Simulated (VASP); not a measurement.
Input for VASP

### POSCAR
```
ScB2Ir3
1
    5.4296700000     0.0000000000     0.0000000000
   -2.7148350000     4.7022320000     0.0000000000
    0.0000000000     0.0000000000     3.0440100000
Sc B Ir
1 2 3
Direct
  0.0000000000   0.0000000000   0.5000000000
  0.3333330000   0.6666670000   0.5000000000
  0.6666670000   0.3333330000   0.5000000000
  0.0000000000   0.5000000000   0.0000000000
  0.5000000000   0.0000000000   0.0000000000
  0.5000000000   0.5000000000   0.0000000000
```

**KPOINTS**
```
kpoints
0
Gamma
  8 8 13
0 0 0
```

**INCAR**
```
EDIFF = 1E-6   # SCF stop (eV)
LWAVE = F
LNONCOLLINEAR = T
MAGMOM = 18*0.0
GGA_COMPAT = F
LORBIT = 11
ALGO = Normal
SIGMA = 0.1   # width (eV)
LCHARG = F
ISIF = 2
LMAXMIX = 6   # l cut-off of mixed one-centre charges
ISMEAR = -1   # Fermi-Dirac
LREAL = F   # projection in real space or not
ENCUT = 400   # plane-wave cut-off (eV)
LASPH = T
PREC = Accurate
SYSTEM = ScB2Ir3
LSORBIT = T
NELM = 100
```

POTCAR, in this order: Sc_sv B Ir (LDA.64 set). Program: vasp_ncl.

Problem. Write an equivalent input for the unnamed code.

Solution. One equivalent input (not run):
Unnamed-code input:
```yaml
crystal:
  lattice:
    - [5.4296700, 0.0000000, 0.0000000]
    - [-2.7148350, 4.7022320, 0.0000000]
    - [0.0000000, 0.0000000, 3.0440100]
  atoms:
    - { symbol: Sc, position: [0.0000000, 0.0000000, 0.5000000] }
    - { symbol: B, position: [0.3333330, 0.6666670, 0.5000000] }
    - { symbol: B, position: [0.6666670, 0.3333330, 0.5000000] }
    - { symbol: Ir, position: [0.0000000, 0.5000000, 0.0000000] }
    - { symbol: Ir, position: [0.5000000, 0.0000000, 0.0000000] }
    - { symbol: Ir, position: [0.5000000, 0.5000000, 0.0000000] }
kpoints:
  mp_grid: { grid: [8, 8, 13] }
hamiltonian:
  xc: lda
  pseudopotentials: { kind: paw }
magnetization: { noncollinear: true, spin_orbit: true }
scf:
  occupations: { method: fermi_dirac, width: 0.1 }
  max_iter: 100
output: { forces: true, stress: true, eigenvalues: true }
```
Limits of the translation: each code has its own PAW files, so the cut-off isn't converted (ENCUT is set for VASP's; basis.ecutwfc is left out, and the unnamed code then takes the one that its files recommend); the unnamed code stops its SCF on the density residual and VASP on the energy change (EDIFF); the unnamed code's lda is the Perdew-Wang form, while the LDA potentials of VASP carry Perdew-Zunger's.

The structure comes from a computed database's ScB2Ir3 entry (P6/mmm); how it stands against other phases isn't given here. The cell was not relaxed at this level. The run is one of a series of settings (GGA_COMPAT = .FALSE., LNONCOLLINEAR = .TRUE., LSORBIT = .TRUE., MAGMOM = 0.0 0.0 0.0 0.0 0.0 0.0 0.0 0.0 0.0 0.0 0.0 0.0 0.0 0.0 0.0 0.0 0.0 0.0, program vasp_ncl against the base run), some of them coarse on purpose.
